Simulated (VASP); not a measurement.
Calculation: LDA (Ceperley-Alder, Perdew-Zunger), VASP's LDA PAW potentials (set 64) (plane waves; VASP 6.6.1).

Input for VASP

KPOINTS:
```
Automatic mesh
0
Gamma
10 10 10
0 0 0
```

### INCAR
```
ENCUT = 520   # plane-wave cut-off (eV)
NELM = 100
LEFG = T
PREC = Accurate
LREAL = F
LASPH = T   # aspherical one-centre terms
NEDOS = 601   # DOS grid
EDIFF = 1E-7
ISMEAR = -5   # tetrahedra, Bloechl
SYSTEM = Be2C
LORBIT = 11
LCHARG = T
LWAVE = F
ISIF = 2
ALGO = Normal   # blocked Davidson
```

File POSCAR:
```
Be2C
1
    0.0000000000     2.1360671426     2.1360671426
    2.1360671426     0.0000000000     2.1360671426
    2.1360671426     2.1360671426     0.0000000000
Be C
2 1
Direct
  0.2500000000   0.2500000000   0.2500000000
  0.7500000000   0.7500000000   0.7500000000
  0.0000000000   0.0000000000   0.0000000000
```

POTCAR, in this order: Be C (LDA.64 set). Program: vasp_std.

Output of the run:

OUTCAR:
```
 ion  position               nearest neighbor table
   1  0.250  0.250  0.250-   3 1.85   3 1.85   3 1.85   3 1.85   2 2.14   2 2.14   2 2.14   2 2.14
                             2 2.14   2 2.14
   2  0.750  0.750  0.750-   3 1.85   3 1.85   3 1.85   3 1.85   1 2.14   1 2.14   1 2.14   1 2.14
                             1 2.14   1 2.14
   3  0.000  0.000  0.000-   2 1.85   2 1.85   2 1.85   1 1.85   2 1.85   1 1.85   1 1.85   1 1.85
  LATTYP: Found a face centered cubic cell.
 ALAT       =     4.2721342852
 Subroutine PRICEL returns:
 Original cell was already a primitive cell.
 Subroutine GETGRP returns: Found 48 space group operations
The static configuration has the point symmetry O_h .
The dynamic configuration has the point symmetry O_h .
 Subroutine INISYM returns: Found 48 space group operations
 Subroutine IBZKPT returns following result:
 Found     47 irreducible k-points:

 Following reciprocal coordinates:
            Coordinates               Weight
  0.000000  0.000000  0.000000      1.000000
  0.100000  0.000000  0.000000      8.000000
  0.200000  0.000000  0.000000      8.000000
  0.300000  0.000000  0.000000      8.000000
  0.400000  0.000000  0.000000      8.000000
  0.500000  0.000000  0.000000      4.000000
  0.100000  0.100000  0.000000      6.000000
  0.200000  0.100000  0.000000     24.000000
  0.300000  0.100000  0.000000     24.000000
  0.400000  0.100000  0.000000     24.000000
  0.500000  0.100000  0.000000     24.000000
 -0.400000  0.100000  0.000000     24.000000
 -0.300000  0.100000  0.000000     24.000000
 -0.200000  0.100000  0.000000     24.000000
 -0.100000  0.100000  0.000000     12.000000
  0.200000  0.200000  0.000000      6.000000
  0.300000  0.200000  0.000000     24.000000
  0.400000  0.200000  0.000000     24.000000
  0.500000  0.200000  0.000000     24.000000
 -0.400000  0.200000  0.000000     24.000000
 -0.300000  0.200000  0.000000     24.000000
 -0.200000  0.200000  0.000000     12.000000
  0.300000  0.300000  0.000000      6.000000
  0.400000  0.300000  0.000000     24.000000
  0.500000  0.300000  0.000000     24.000000
 -0.400000  0.300000  0.000000     24.000000
 -0.300000  0.300000  0.000000     12.000000
  0.400000  0.400000  0.000000      6.000000
  0.500000  0.400000  0.000000     24.000000
 -0.400000  0.400000  0.000000     12.000000
  0.500000  0.500000  0.000000      3.000000
  0.300000  0.200000  0.100000     24.000000
  0.400000  0.200000  0.100000     48.000000
  0.500000  0.200000  0.100000     48.000000
 -0.400000  0.200000  0.100000     24.000000
  0.400000  0.300000  0.100000     24.000000
  0.500000  0.300000  0.100000     48.000000
 -0.400000  0.300000  0.100000     48.000000
 -0.300000  0.300000  0.100000     48.000000
 -0.200000  0.300000  0.100000     24.000000
   k-points           NKPTS =     47   k-points in BZ     NKDIM =     47   number of bands    NBANDS=      8
   number of dos      NEDOS =    601   number of ions     NIONS =      3
   total plane-waves  NPLWV =  13824
   dimension x,y,z NGX =    24 NGY =   24 NGZ =   24
   dimension x,y,z NGXF=    48 NGYF=   48 NGZF=   48
   ions per type =               2   1
   PREC   = accura    normal or accurate (medium, high low for compatibility)
   ISTART =      0    job   : 0-new  1-cont  2-samecut
   ICHARG =      2    charge: 1-file 2-atom 10-const
   ISPIN  =      1    spin polarized calculation?
   LNONCOLLINEAR =      F non collinear calculations
   LSORBIT =      F    spin-orbit coupling
   INIWAV =      1    electr: 0-lowe 1-rand  2-diag
   ENCUT  =  520.0 eV  38.22 Ry    6.18 a.u.   5.62  5.62  5.62*2*pi/ulx,y,z
   NELM   =    100;   NELMIN=  2; NELMDL= -5     # of ELM steps
   EDIFF  = 0.1E-06   stopping-criterion for ELM
...
```

### OSZICAR
```
       N       E                     dE             d eps       ncg     rms          rms(c)
DAV:   1    -0.496147176071E+00   -0.49615E+00   -0.40983E+03   760   0.913E+02
DAV:   2    -0.203962482725E+02   -0.19900E+02   -0.19153E+02  1104   0.108E+02
DAV:   3    -0.206679215237E+02   -0.27167E+00   -0.27167E+00   888   0.151E+01
DAV:   4    -0.206690015653E+02   -0.10800E-02   -0.10800E-02  1176   0.886E-01
DAV:   5    -0.206690018009E+02   -0.23563E-06   -0.23563E-06   888   0.988E-03    0.561E+00
DAV:   6    -0.195277801235E+02    0.11412E+01   -0.45490E+00   784   0.120E+01    0.221E+00
DAV:   7    -0.194518732141E+02    0.75907E-01   -0.15971E-01  1048   0.294E+00    0.127E+00
DAV:   8    -0.194306731176E+02    0.21200E-01   -0.15060E-02   776   0.113E+00    0.142E-01
DAV:   9    -0.194306771010E+02   -0.39834E-05   -0.77516E-05  1128   0.891E-02    0.102E-01
DAV:  10    -0.194306820626E+02   -0.49616E-05   -0.24687E-05   872   0.405E-02    0.680E-03
DAV:  11    -0.194306816423E+02    0.42028E-06   -0.91076E-07   880   0.716E-03    0.390E-03
DAV:  12    -0.194306815441E+02    0.98213E-07   -0.12237E-06   824   0.675E-03    0.970E-04
DAV:  13    -0.194306815342E+02    0.98874E-08   -0.40164E-08   464   0.148E-03
   1 F= -.19430682E+02 E0= -.19430682E+02  d E =0.000000E+00
```

File OUTCAR:
```
------------------------ aborting loop because EDIFF is reached ----------------------------------------
  FORCE on cell =-STRESS in cart. coord.  units (eV):
  Direction    XX          YY          ZZ          XY          YZ          ZX
  --------------------------------------------------------------------------------------
  Total        0.0068628      0.0068628      0.0068628      0.0000000     -0.0000000      0.0000000
  in kB        0.5640741      0.5640741      0.5640741      0.0000000     -0.0000000      0.0000000
  external PRESSURE =       0.5640741 kB  Pullay stress =       0.0000000 kB
  volume of cell :       19.49
      direct lattice vectors                 reciprocal lattice vectors
     0.000000000  2.136067143  2.136067143    -0.234075039  0.234075039  0.234075039
     2.136067143  0.000000000  2.136067143     0.234075039 -0.234075039  0.234075039
     2.136067143  2.136067143  0.000000000     0.234075039  0.234075039 -0.234075039
  FREE ENERGIE OF THE ION-ELECTRON SYSTEM (eV)
  ---------------------------------------------------
  free  energy   TOTEN  =       -19.4306815342 eV

  energy  without entropy=      -19.4306815342  energy(sigma->0) =      -19.43068153

 total charge

# of ion       s       p       d       tot
------------------------------------------
    1        0.437   0.888   0.000   1.325
    2        0.437   0.888   0.000   1.325
    3        0.799   1.731   0.000   2.530
--------------------------------------------------
tot          1.673   3.508   0.000   5.181

 Electric field gradients after diagonalization (V/A^2)
 (convention: |V_zz| > |V_xx| > |V_yy|)
----------------------------------------------------------------------
 ion       V_xx      V_yy      V_zz     asymmetry (V_yy - V_xx)/ V_zz
----------------------------------------------------------------------
   1       0.000     0.000    -0.000       0.000
   2       0.000     0.000    -0.000       0.000
   3       0.000     0.000    -0.000       0.000
```
(Selected blocks of OUTCAR.)

The compound is Be2C in the antifluorite structure. It was relaxed first.
